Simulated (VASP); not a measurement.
## SnPbO₃ in VASP 6.6.1, single-point calculation

INCAR

```
SIGMA = 0.02
NELMIN = 8
LREAL = .FALSE.
GGA = PE
ISIF = 2
LCHARG = .FALSE.
ISMEAR = -1
NELM = 70
NBANDS = 31
ENCUT = 520
NSW = 0
IBRION = -1
EDIFF = 1E-7
LWAVE = .FALSE.
PREC = Accurate
LASPH = .TRUE.
```

KPOINTS

```
KPOINTS created by Atomic Simulation Environment
0
Gamma
6 6 6
0 0 0
```

POSCAR

```
Pb Sn O
 1.0000000000000000
     4.0755601958636696    0.0000000000000000   -0.0000000000000000
     0.0000000000000000    4.0755601958636696    0.0000000000000000
    -0.0000000000000000    0.0000000000000000    4.0755601958636696
 Pb  Sn  O
   1   1   3
Cartesian
  0.0000000000000000 -0.0000000000000000  0.0000000000000000
  2.0377800979318348  2.0377800979318348  2.0377800979318348
  2.0377800979318348  2.0377800979318348 -0.0000000000000000
  2.0377800979318348  0.0000000000000000  2.0377800979318348
 -0.0000000000000000  2.0377800979318348  2.0377800979318348
```

The recommended PBE PAW datasets give the neutral cell 46 valence electrons.

Command

```
mpirun -np 1 vasp_std
```

Question: How does this run end, and what does it give?

Answer: It converged. Results: gap between bands v and c on the k mesh 1.47 eV; least direct gap on the k mesh 2.55 eV; pressure 5.9 GPa. Band v is the last that the valence electrons fill when counted band by band, and c is the next.

OSZICAR

```
N       E                     dE             d eps       ncg     rms          rms(c)
DAV:   1     0.569986680573E+03    0.56999E+03   -0.22557E+04  1300   0.214E+03
DAV:   2     0.480577160964E+02   -0.52193E+03   -0.48970E+03  1328   0.573E+02
DAV:   3    -0.308706960413E+02   -0.78928E+02   -0.76571E+02  1482   0.206E+02
DAV:   4    -0.345099902981E+02   -0.36393E+01   -0.36232E+01  1444   0.474E+01
DAV:   5    -0.346366480175E+02   -0.12666E+00   -0.12663E+00  1569   0.947E+00    0.145E+01
DAV:   6    -0.288896138577E+02    0.57470E+01   -0.19436E+01  1831   0.550E+01    0.532E+00
DAV:   7    -0.289647979543E+02   -0.75184E-01   -0.20480E+00  1380   0.857E+00    0.294E+00
DAV:   8    -0.289305342404E+02    0.34264E-01   -0.31000E-01  1641   0.487E+00    0.793E-01
DAV:   9    -0.289150833870E+02    0.15451E-01   -0.72649E-02  1905   0.303E+00    0.162E-01
DAV:  10    -0.289160886916E+02   -0.10053E-02   -0.10367E-02  1817   0.104E+00    0.893E-02
DAV:  11    -0.289159931113E+02    0.95580E-04   -0.74643E-04  1854   0.278E-01    0.342E-02
DAV:  12    -0.289159962604E+02   -0.31492E-05   -0.20929E-04  1756   0.104E-01    0.205E-02
DAV:  13    -0.289159944826E+02    0.17778E-05   -0.85015E-06  1884   0.264E-02    0.108E-02
DAV:  14    -0.289159927799E+02    0.17027E-05   -0.90314E-07  1717   0.920E-03    0.590E-03
DAV:  15    -0.289159919769E+02    0.80304E-06   -0.12335E-06  1682   0.107E-02    0.110E-03
DAV:  16    -0.289159919112E+02    0.65636E-07   -0.20465E-07   987   0.270E-03
   1 F= -.28915992E+02 E0= -.28915992E+02  d E =-.127183E-12
```

On sound settings PBE gives a gap of 1.47 eV on its mesh and a pressure of 5.9 GPa for the intended cell.

Run time: the VASP run behind this (5 atoms in its input) took 42 s on one MPI rank of Intel Xeon Platinum 8488C. The host was shared with other jobs, which can slow a run.
